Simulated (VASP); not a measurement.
OSZICAR of a VASP run on Ge4Si4 (ordered alloy cell):

**OSZICAR**
```
       N       E                     dE             d eps       ncg     rms          rms(c)
DAV:   1     0.532823142400E+03    0.53282E+03   -0.10119E+01  2039   0.267E+01    0.424E+00
DAV:   2     0.532814597417E+03   -0.85450E-02   -0.35318E+00  1887   0.979E+00    0.293E+00
DAV:   3     0.533845344954E+03    0.10307E+01   -0.35060E-01  1943   0.372E+00    0.195E+00
DAV:   4     0.535716700727E+03    0.18714E+01   -0.25967E-01  1833   0.275E+00    0.431E-01
DAV:   5     0.535977660254E+03    0.26096E+00   -0.18293E-01  1824   0.215E+00    0.227E-01
DAV:   6     0.536113731262E+03    0.13607E+00   -0.38795E-02  1974   0.816E-01    0.179E-01
DAV:   7     0.536207874285E+03    0.94143E-01   -0.72529E-03  2013   0.363E-01    0.121E-01
DAV:   8     0.536316058016E+03    0.10818E+00   -0.74454E-03  1889   0.378E-01    0.328E-02
DAV:   9     0.536308668796E+03   -0.73892E-02   -0.31817E-03  1869   0.255E-01    0.166E-02
DAV:  10     0.536309915557E+03    0.12468E-02   -0.87413E-05  2205   0.495E-02    0.164E-02
DAV:  11     0.536325183486E+03    0.15268E-01   -0.13529E-05  2133   0.310E-02    0.474E-03
DAV:  12     0.536322683897E+03   -0.24996E-02   -0.75235E-06  1746   0.232E-02    0.749E-03
DAV:  13     0.536332741342E+03    0.10057E-01   -0.63471E-06  1572   0.160E-02    0.244E-03
DAV:  14     0.536331278921E+03   -0.14624E-02   -0.32628E-06  1575   0.100E-02    0.935E-04
DAV:  15     0.536332059619E+03    0.78070E-03   -0.25121E-07  1059   0.322E-03    0.736E-04
DAV:  16     0.536331726305E+03   -0.33331E-03   -0.82472E-08  1050   0.229E-03    0.352E-04
DAV:  17     0.536331933739E+03    0.20743E-03   -0.45765E-08  1050   0.152E-03    0.420E-04
DAV:  18     0.536331924728E+03   -0.90107E-05   -0.66740E-09  1044   0.694E-04    0.418E-04
DAV:  19     0.536331882410E+03   -0.42318E-04   -0.25296E-09  1047   0.429E-04    0.343E-04
DAV:  20     0.536331736396E+03   -0.14601E-03   -0.80328E-09  1041   0.492E-04    0.655E-05
DAV:  21     0.536331672749E+03   -0.63647E-04   -0.30494E-09  1047   0.294E-04    0.418E-05
DAV:  22     0.536331640144E+03   -0.32604E-04   -0.58372E-10  1044   0.161E-04    0.304E-05
DAV:  23     0.536331623284E+03   -0.16860E-04   -0.22347E-10  1035   0.105E-04    0.204E-05
DAV:  24     0.536331614929E+03   -0.83553E-05   -0.13987E-10  1014   0.972E-05    0.130E-05
DAV:  25     0.536331606408E+03   -0.85209E-05   -0.55604E-11  1008   0.521E-05    0.758E-06
DAV:  26     0.536331602260E+03   -0.41479E-05   -0.12388E-11  1002   0.272E-05    0.609E-06
DAV:  27     0.536331601720E+03   -0.54018E-06   -0.88855E-12  1002   0.179E-05
   1 F= 0.53633160E+03 E0= 0.53633160E+03  d E =-.391002E-12
```

### Question
Which electronic solver shows in the log?

### Answer
It is blocked Davidson (ALGO = Normal, or the opening steps of other solvers). The INCAR had ALGO = Normal.

### Question
Can the final energy be trusted as converged?

### Answer
The run converged. It stopped with EDIFF = 1E-6, NELM = 200 (modified Becke-Johnson potential (mBJ), plane waves, VASP's PBE PAW potentials (set 64)). mBJ is a potential without an energy functional, so only the levels count.

The cell's shape comes from a PBE relaxation.
